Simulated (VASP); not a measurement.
Finite-displacement phonons of NaCl (rock salt) against the size of the supercell, in multiples of the two-atom primitive cell. Calculation: PBE GGA, VASP's PBE PAW potentials (set 64) (plane waves; VASP).

Negative values stand for imaginary modes; in small cells they may come from force constants cut short. The long-range dipole term is left out, so there is no LO-TO splitting near Γ.

```tsv
supercell	highest frequency on the path (cm⁻¹)	lowest frequency (cm⁻¹)
1×1×1	154	0
2×2×2	211	0
3×3×3	[?]	0
```

**Question.** Fill in the missing entry.

**Answer.** 
- 3×3×3, highest frequency on the path (cm⁻¹): 228

Runs of the series that failed, ran out of time, didn't relax or are held back are left out.

The compound is NaCl in the rock salt structure.
